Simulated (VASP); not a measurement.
# InBrCl₂: constrained RPA: how the levels kept from screening move one pair's Coulomb integrals

InBrCl₂, molecule in box, 4 atoms in the cell. PBE, constrained RPA for the effective Coulomb interaction; PAW potentials Cl_GW, In_d_GW, Br_GW (PBE set).

Room added around the molecule (Å): 8; Target states: HOMO and LUMO; Empty bands asked for: 411; Cutoff of the response function (eV): 80.

## Input

INCAR.step1:
```
ENCUT    = 350            # plane-wave cutoff, eV
PREC     = Accurate       # precision mode
ISMEAR   = -1             # smearing method
SIGMA    = 0.02           # smearing width, eV
LASPH    = True           # aspherical terms in the spheres
EDIFF    = 1E-7           # SCF threshold, eV
GGA      = PE             # functional
ALGO     = Normal         # electronic algorithm
NELM     = 150            # most SCF steps
LWAVE    = True           # write WAVECAR
LCHARG   = False          # write CHGCAR
```

INCAR.step2, as INCAR.step1 but for:
```
- NELM = 150
+ NELM = 40
+ NELMIN = 12
+ NBANDS = 428
+ LOPTICS = True
```

INCAR.step3:
```
ENCUT    = 350            # plane-wave cutoff, eV
PREC     = Accurate       # precision mode
ISMEAR   = -1             # smearing method
SIGMA    = 0.02           # smearing width, eV
LASPH    = True           # aspherical terms in the spheres
GGA      = PE             # functional
ALGO     = CRPA           # electronic algorithm
NBANDS   = 428            # bands
ENCUTGW  = 80             # cutoff of the response function
PRECFOCK = Fast         
LOCALIZED_BASIS= BLOCH        
LWAVE    = False          # write WAVECAR
LCHARG   = False          # write CHGCAR
NTARGET_STATES= 17 18         
```

INCAR.step4, as INCAR.step3 but for:
```
+ NCRPA_BANDS = 17 18
```

INCAR.step5 to INCAR.step6 change the same tag again: NCRPA_BANDS = 16 17 18 19, 15 16 17 18 19 20.

KPOINTS:
```
k-points
0
Gamma
  1 1 1
```

POSCAR:
```
InBrCl2
1.0
   11.9200000000      0.0000000000      0.0000000000
    0.0000000000     10.8100000000      0.0000000000
    0.0000000000      0.0000000000     10.6000000000
Cl In Br
2 1 1
Direct
    0.3356208000      0.3702266400      0.6224952800
    0.6643792000      0.4083580000      0.5943443300
    0.4874664400      0.4674329300      0.5333820700
    0.4614261800      0.6297733600      0.3775047200
```

Commands (each step's output is kept before the next begins):
```
cat potpaw_PBE.64/Cl_GW/POTCAR potpaw_PBE.64/In_d_GW/POTCAR potpaw_PBE.64/Br_GW/POTCAR > POTCAR
cp INCAR.step1 INCAR
mpirun -np 4 vasp_std > vasp.out
cp INCAR.step2 INCAR
mpirun -np 4 vasp_std > vasp.out
cp INCAR.step3 INCAR
mpirun -np 4 vasp_std > vasp.out
rm WFULL*.tmp
cp INCAR.step4 INCAR
mpirun -np 4 vasp_std > vasp.out
rm WFULL*.tmp
cp INCAR.step5 INCAR
mpirun -np 4 vasp_std > vasp.out
rm WFULL*.tmp
cp INCAR.step6 INCAR
mpirun -np 4 vasp_std > vasp.out
```

## Result

- Smallest screened Coulomb mean in the table (eV): 5.95
- Largest (eV): 5.99

The same integrals with different levels kept from screening:

| Transitions left out of the screening | Number of target states | Screened Coulomb mean (eV) | Screened exchange between states (eV) | Bare exchange between states (eV) |
|---|---|---|---|---|
| nothing | 2 | 5.95 | 0.13 | 0.21 |
| HOMO and LUMO (bands 17 to 18) | 2 | 5.95 | 0.15 | 0.21 |
| HOMO-1 to LUMO+1 (bands 16 to 19) | 2 | 5.99 | 0.15 | 0.21 |
| HOMO-2 to LUMO+2 (bands 15 to 20) | 2 | 5.99 | 0.15 | 0.21 |

Target levels:

| Band | Energy (eV) | Occupation |
|---|---|---|
| 17 | -7.04 | 1.00 |
| 18 | -3.18 | 0.00 |

VASP 6.6.1 took 273 s on 4 cores (Intel Xeon Platinum 8259CL @ 2.50GHz (Skylake/Cascade Lake)), a shared host.
